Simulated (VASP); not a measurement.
Input of a VASP 6.6.1 run:

The input INCAR:

```
PREC     = Accurate       # precision mode
ENCUT    = 520            # plane-wave cutoff, eV
EDIFF    = 1E-7           # SCF threshold, eV
ISMEAR   = 0              # smearing method
SIGMA    = 0.01           # smearing width, eV
LREAL    = F              # projectors in reciprocal space
LASPH    = T              # aspherical terms in the spheres
NELM     = 100            # most SCF steps
ALGO     = Normal         # electronic algorithm
ISIF     = 2              # what is computed and relaxed
LWAVE    = F              # write WAVECAR
LCHARG   = T              # write CHGCAR
GGA      = PE             # functional
LELF     = T              # ELF
LVHAR    = T            
NBANDS   = 20             # bands
```

File KPOINTS:

```
Automatic mesh
0
Gamma
  10 10 10
```

The input POSCAR:

```
TiGe
1.0
    0.0000000000      2.9230412588      2.9230412588
    2.9230412588      0.0000000000      2.9230412588
    2.9230412588      2.9230412588      0.0000000000
Ti Ge
1 1
Direct
    0.0000000000      0.0000000000      0.0000000000
    0.2500000000      0.2500000000      0.2500000000
```

Potentials or basis: VASP PAW PBE potentials, release 64 (Ti_sv, Ge_d).

Launch:

```console
$ cat potpaw_PBE.64/Ti_sv/POTCAR potpaw_PBE.64/Ge_d/POTCAR > POTCAR
$ mpirun -np 1 vasp_std > vasp.out
```

Q: Predict the pressure.

A: 0.0 GPa.

Q: Predict the band gap on the k mesh.

A: 0.25 eV, direct.

A k mesh can miss the band edges. A hybrid or GW would open this gap; PBE tends to underestimate it.

Run time: the PBE single point behind this (2 atoms in its input) took 34 s (wall time) on one MPI rank of Intel Xeon Platinum 8488C (Sapphire Rapids). The host was shared with other jobs, which can slow a run.
